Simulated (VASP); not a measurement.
# TePd (zincblende type) (F-43m) in VASP: single point with r2SCAN

Aim: the single point of TePd (zincblende type) with r2SCAN.

Program: VASP 6.6.1. These are calculated values, not measurements. Logs are shortened: lines on timing, memory, paths and dates and some standing lists are left out, and cuts for length are marked.

**1. The cell of the first run**

Symmetry: F-43m, No. 216, cubic system. Conventional cell: a = 6.051 Å, b = 6.051 Å, c = 6.051 Å, α = 90.00°, β = 90.00°, γ = 90.00°. Within 3.5 Å of Pd (site symmetry -43m) lie 4 Te at 2.62 Å. Te (site symmetry -43m) has 4 Pd at 2.62 Å within 3.5 Å.

**2. Single point, r2SCAN**

Input file POSCAR:

```
TePd
1.0
    0.0000000000      3.0253959600      3.0253959600
    3.0253959600      0.0000000000      3.0253959600
    3.0253959600      3.0253959600      0.0000000000
Pd Te
1 1
Direct
    0.0000000000      0.0000000000      0.0000000000
    0.2500000000      0.2500000000      0.2500000000
```

Input file INCAR.step1:

```
  ALGO = Normal
  EDIFF = 1E-5
  ENCUT = 550
  GGA = PE
  GGA_COMPAT = F
  ISMEAR = -1
  LASPH = T
  LCHARG = F
  LREAL = F
  LWAVE = T
  NBANDS = 15
  NELM = 120
  PREC = Accurate
  SIGMA = 0.08
```

Input file INCAR.step2:

```
  ALGO = Normal
  EDIFF = 1E-6
  ENCUT = 550
  GGA_COMPAT = F
  ISIF = 2
  ISMEAR = -1
  ISTART = 1
  LASPH = T
  LCHARG = F
  LMIXTAU = T
  LREAL = F
  LWAVE = F
  METAGGA = R2SCAN
  NBANDS = 15
  NELM = 120
  PREC = Accurate
  SIGMA = 0.08
```

Input file KPOINTS:

```
k-points
0
Gamma
  11 11 11
```

Potentials or basis: VASP PAW PBE potentials, release 64 (Pd, Te).

The run is started by

```bash
cat potpaw_PBE.64/Pd/POTCAR potpaw_PBE.64/Te/POTCAR > POTCAR
cp INCAR.step1 INCAR
mpirun -np 1 vasp_std > vasp.out
cp INCAR.step2 INCAR
mpirun -np 1 vasp_std > vasp.out
```

OUTCAR:

```text
EDIFF = 1E-6
   ENCUT = 550
   ISIF = 2
   ISMEAR = -1
   ISTART = 1
   LASPH = T
   LREAL = F
   METAGGA = R2SCAN
   NELM = 120
   PREC = Accurate

 ion  position               nearest neighbor table
   1  0.000  0.000  0.000-   2 2.62   2 2.62   2 2.62   2 2.62
   2  0.250  0.250  0.250-   1 2.62   1 2.62   1 2.62   1 2.62

  LATTYP: Found a face centered cubic cell.
 ALAT       =     6.0507919200

  Lattice vectors:

 A1 = (   0.0000000000,   3.0253959600,   3.0253959600)
 A2 = (   3.0253959600,   0.0000000000,   3.0253959600)
 A3 = (   3.0253959600,   3.0253959600,   0.0000000000)

Analysis of symmetry for initial positions (statically):
=====================================================================
 Subroutine PRICEL returns:
 Original cell was already a primitive cell.

 Routine SETGRP: Setting up the symmetry group for a
 face centered cubic supercell.

 Subroutine GETGRP returns: Found 24 space group operations
 (whereof 24 operations were pure point group operations)
 out of a pool of 48 trial point group operations.

The static configuration has the point symmetry T_d .

Analysis of symmetry for dynamics (positions and initial velocities):
=====================================================================
 Subroutine PRICEL returns:
 Original cell was already a primitive cell.

 Routine SETGRP: Setting up the symmetry group for a
 face centered cubic supercell.

 Subroutine GETGRP returns: Found 24 space group operations
 (whereof 24 operations were pure point group operations)
 out of a pool of 48 trial point group operations.

The dynamic configuration has the point symmetry T_d .

 Subroutine INISYM returns: Found 24 space group operations
 (whereof 24 operations are pure point group operations),
 and found     1 'primitive' translations

----------------------------------------------------------------------------------------

                                     Primitive cell

  volume of cell :      55.3830

  direct lattice vectors                    reciprocal lattice vectors
     0.000000000  3.025395960  3.025395960    -0.165267623  0.165267623  0.165267623
     3.025395960  0.000000000  3.025395960     0.165267623 -0.165267623  0.165267623
     3.025395960  3.025395960  0.000000000     0.165267623  0.165267623 -0.165267623

  length of vectors
     4.278555998  4.278555998  4.278555998     0.286251920  0.286251920  0.286251920

  position of ions in fractional coordinates (direct lattice)
     0.000000000  0.000000000  0.000000000
     0.250000000  0.250000000  0.250000000

  ion indices of the primitive-cell ions
   primitive index   ion index
                 1           1
                 2           2

----------------------------------------------------------------------------------------

 KPOINTS: k-points

Automatic generation of k-mesh.
 Grid dimensions read from file:
 generate k-points for:   11   11   11

 Generating k-lattice:

  Cartesian coordinates                     Fractional coordinates (reciprocal lattice)
    -0.015024329  0.015024329  0.015024329     0.090909091  0.000000000  0.000000000
     0.015024329 -0.015024329  0.015024329     0.000000000  0.090909091  0.000000000
     0.015024329  0.015024329 -0.015024329     0.000000000  0.000000000  0.090909091

  Length of vectors
     0.026022902  0.026022902  0.026022902

  Shift w.r.t. Gamma in fractional coordinates (k-lattice)
     0.000000000  0.000000000  0.000000000

 Subroutine IBZKPT returns following result:
 ===========================================

 Found     56 irreducible k-points:

 Following reciprocal coordinates:
            Coordinates               Weight
  0.000000  0.000000  0.000000      1.000000
  0.090909  0.000000  0.000000      8.000000
  0.181818  0.000000  0.000000      8.000000
  0.272727  0.000000  0.000000      8.000000
  0.363636  0.000000  0.000000      8.000000
  0.454545  0.000000  0.000000      8.000000
[... 16 lines left out ...]
 -0.272727  0.181818  0.000000     24.000000
 -0.181818  0.181818  0.000000     12.000000
 [... further k-points ...]
   k-points           NKPTS =     56   k-points in BZ     NKDIM =     56   number of bands    NBANDS=     15
   number of dos      NEDOS =    301   number of ions     NIONS =      2
   total plane-waves  NPLWV =  46656
   dimension x,y,z NGX =    36 NGY =   36 NGZ =   36
   dimension x,y,z NGXF=    72 NGYF=   72 NGZF=   72
   ions per type =               1   1
   NGX,Y,Z   is equivalent  to a cutoff of  13.99, 13.99, 13.99 a.u.
   NGXF,Y,Z  is equivalent  to a cutoff of  27.98, 27.98, 27.98 a.u.
 SYSTEM =  unknown system
   PREC   = accura    normal or accurate (medium, high low for compatibility)
   ISTART =      1    job   : 0-new  1-cont  2-samecut
   ICHARG =      0    charge: 1-file 2-atom 10-const
   ISPIN  =      1    spin polarized calculation?
   LNONCOLLINEAR =      F non collinear calculations
   LSORBIT =      F    spin-orbit coupling
   LASPH  =      T    aspherical Exc in radial PAW
   ENCUT  =  550.0 eV  40.42 Ry    6.36 a.u.   8.18  8.18  8.18*2*pi/ulx,y,z
   NELM   =    120;   NELMIN=  2; NELMDL=  0     # of ELM steps
   EDIFF  = 0.1E-05   stopping-criterion for ELM
   LREAL  =      F    real-space projection
   EDIFFG = 0.1E-04   stopping-criterion for IOM
   NSW    =      0    number of steps for IOM
   IBRION =     -1    ionic relax: 0-MD 1-quasi-New 2-CG
   NFREE  =      0    steps in history (QN), initial steepest desc. (CG)
   ISIF   =      2    stress and relaxation
   ISYM   =      2    0-nonsym 1-usesym 2-fastsym
   POTIM  = 0.5000    time-step for ionic-motion
   TEBEG  =    0.0;   TEEND  =   0.0 temperature during run
   PSTRESS=    0.0 pullay stress
   NELECT =      16.0000    total number of electrons
   NUPDOWN=      -1.0000    fix difference up-down
   EMIN   =  10.00;   EMAX   =-10.00  energy-range for DOS
   EFERMI =   0.00;   METHOD = LEGACY
   ISMEAR =    -1;   SIGMA  =   0.08  broadening in eV -4-tet -1-fermi 0-gaus
   EFERMI_NEDOS =   21; number of points for ismear=-14 and -15
   IALGO  =     38    algorithm
   IMIX   =      4    mixing-type and parameters
     AMIX     =   0.40;   BMIX     =  1.00
     AMIX_MAG =   1.60;   BMIX_MAG =  1.00
  volume/ion in A,a.u.               =      27.69       186.87
  Fermi-wavevector in a.u.,A,eV,Ry     =   1.082238  2.045132 15.935662  1.171238
  Thomas-Fermi vector in A             =   2.218274
   LORBIT       =      0    0 simple, 1 ext, 2 COOP (PROOUT), +10 PAW based schemes
   METAGGA = R2SCAN    functional components
   LHFCALC =     F    Hartree Fock is set to
   AEXX    =    0.0000 exact exchange contribution
   IVDW    =     0    specifies the selected vdW correction
   LEPSILON=     F    determine dielectric tensor
   LRPA    =     F    only Hartree local field effects (RPA)
 non-spin polarized calculation
  energy-cutoff  :      550.00
  volume of cell :       55.38
 maximum number of plane-waves:      1639
 NGX is ok and might be reduce to    36
   NGX = 17   NGY = 17   NGZ = 17

 number of electron      16.0000000 magnetization

 Free energy of the ion-electron system (eV)
  ---------------------------------------------------
  ext. energy  EPLUGINS =         0.00000000
  ---------------------------------------------------
  free energy    TOTEN  =       -48.71017717 eV

  energy without entropy =      -48.67288189  energy(sigma->0) =      -48.69152953

 E-fermi :   5.3424     XC(G=0): -10.1509

 val. band max:        5.3249290782   @ k =  -0.1818   0.1818   0.0000
 cond. band min:       5.3501335623   @ k =   0.4545   0.1818   0.0000
 fundamental gap:      0.0252044841
 Fermi energy:         5.3424434359

 k-point     1 :       0.0000    0.0000    0.0000
  band No.  band energies     occupation
      1      -7.1726      2.00000
      2       0.8471      2.00000
      3       0.8471      2.00000
      4       0.8471      2.00000
      5       2.5881      2.00000
      6       2.5881      2.00000
      7       7.5585      0.00000
      8       7.5585      0.00000
      9       7.5585      0.00000
     10       8.6543      0.00000
     11      11.7991      0.00000
     12      11.7991      0.00000
     13      11.7991      0.00000
     14      15.5165      0.00000
     15      17.1062      0.00000

 k-point     2 :       0.0909    0.0000    0.0000
  band No.  band energies     occupation
      1      -7.1198      2.00000
      2       0.8069      2.00000
      3       0.8710      2.00000
      4       0.8710      2.00000
      5       2.5813      2.00000
      6       2.5813      2.00000
      7       6.8370      0.00000
      8       7.4260      0.00000
      9       7.4260      0.00000
     10       9.1459      0.00000
     11      11.7747      0.00000
     12      11.9604      0.00000
     13      11.9604      0.00000
     14      15.9092      0.00000
     15      16.2640      0.00000

 k-point     3 :       0.1818    0.0000    0.0000
  band No.  band energies     occupation
      1      -6.9731      2.00000
      2       0.7105      2.00000
      3       0.9331      2.00000
      4       0.9331      2.00000
      5       2.5711      2.00000
      6       2.5711      2.00000
      7       5.6630      0.03572
      8       7.0976      0.00000
      9       7.0976      0.00000
     10       9.5954      0.00000
     11      12.0563      0.00000
     12      12.3037      0.00000
     13      12.3037      0.00000
     14      15.7858      0.00000
     15      15.7877      0.00000

 k-point     4 :       0.2727    0.0000    0.0000
  band No.  band energies     occupation
      1      -6.7684      2.00000
      2       0.6135      2.00000
      3       1.0085      2.00000
      4       1.0085      2.00000
      5       2.5791      2.00000
      6       2.5791      2.00000
      7       4.5042      1.99994
      8       6.7021      0.00000
      9       6.7021      0.00000
     10       9.6714      0.00000
     11      12.5346      0.00000
     12      12.5346      0.00000
     13      12.8528      0.00000
     14      15.5620      0.00000
     15      15.9178      0.00000
[... 307 lines left out ...]
 k-point    22 :      -0.3636    0.1818    0.0000
  band No.  band energies     occupation
      1      -6.3705      2.00000
      2       0.7392      2.00000
      3       1.0077      2.00000
      4       1.1982      2.00000
      5       2.5724      2.00000
      6       2.6124      2.00000
      7       3.2655      2.00000
      8       4.8573      1.99536
      9       5.9452      0.00107
     10      10.5960      0.00000
     11      11.9796      0.00000
     12      13.1577      0.00000
     13      14.3692      0.00000
     14      16.3456      0.00000
     15      16.6810      0.00000

 k-point    23 :      -0.2727    0.1818    0.0000
  band No.  band energies     occupation
      1      -6.5130      2.00000
      2       0.6657      2.00000
      3       1.0111      2.00000
      4       1.1292      2.00000
      5       2.5141      2.00000
      6       2.6707      2.00000
      7       3.9053      2.00000
      8       4.9223      1.98957
      9       6.3928      0.00000
     10      10.7913      0.00000
     11      12.0360      0.00000
     12      12.9621      0.00000
     13      13.1681      0.00000
     14      15.3986      0.00000
     15      17.3463      0.00000

 k-point    24 :      -0.1818    0.1818    0.0000
  band No.  band energies     occupation
      1      -6.6997      2.00000
      2       0.6266      2.00000
      3       1.0148      2.00000
      4       1.0441      2.00000
      5       2.5003      2.00000
      6       2.6501      2.00000
      7       4.7376      1.99896
      8       5.3249      1.10903
      9       6.8322      0.00000
     10      10.7076      0.00000
     11      12.0409      0.00000
     12      12.4661      0.00000
     13      12.6548      0.00000
     14      14.9942      0.00000
     15      17.2906      0.00000

 [... further k-points ...]

------------------------ aborting loop because EDIFF is reached ----------------------------------------

  FORCE on cell =-STRESS in cart. coord.  units (eV):
  Direction    XX          YY          ZZ          XY          YZ          ZX
  --------------------------------------------------------------------------------------
  -------------------------------------------------------------------------------------
  Total       -0.6588302     -0.6588302     -0.6588302      0.0000000      0.0000000      0.0000000
  in kB      -19.0593207    -19.0593207    -19.0593207      0.0000000      0.0000000      0.0000000
  external PRESSURE =     -19.0593207 kB  Pullay stress =       0.0000000 kB

 VOLUME and BASIS-vectors are now :
 -----------------------------------------------------------------------------
  energy-cutoff  :      550.00
  volume of cell :       55.38
      direct lattice vectors                 reciprocal lattice vectors
     0.000000000  3.025395960  3.025395960    -0.165267623  0.165267623  0.165267623
     3.025395960  0.000000000  3.025395960     0.165267623 -0.165267623  0.165267623
     3.025395960  3.025395960  0.000000000     0.165267623  0.165267623 -0.165267623

 POSITION                                       TOTAL-FORCE (eV/Angst)
 -----------------------------------------------------------------------------------
      0.00000      0.00000      0.00000        -0.000000     -0.000000     -0.000000
      1.51270      1.51270      1.51270         0.000000      0.000000      0.000000
 -----------------------------------------------------------------------------------
    total drift:                               -0.000000     -0.000000     -0.000000

  FREE ENERGIE OF THE ION-ELECTRON SYSTEM (eV)
  ---------------------------------------------------
  free  energy   TOTEN  =       -48.7101771695 eV

  energy  without entropy=      -48.6728818938  energy(sigma->0) =      -48.69152953
```

Wall time 3.5 min (1 thread of Intel Xeon 8481C, shared host); peak memory 0.25 GiB.

Results:

```yaml
Free_energy: -48.7102 eV
Pressure: -1.9 GPa
Band_gap_on_the_k_mesh: zero (bands 8 and 9 overlap by 3.30 eV)
```

Caveat: the PAW data sets were made with another functional, which shifts forces and pressure a little; spin-orbit coupling is left out, which moves the levels of the heavy elements.

The gap in the log of VASP goes by the Fermi energy; the results here count the filled bands.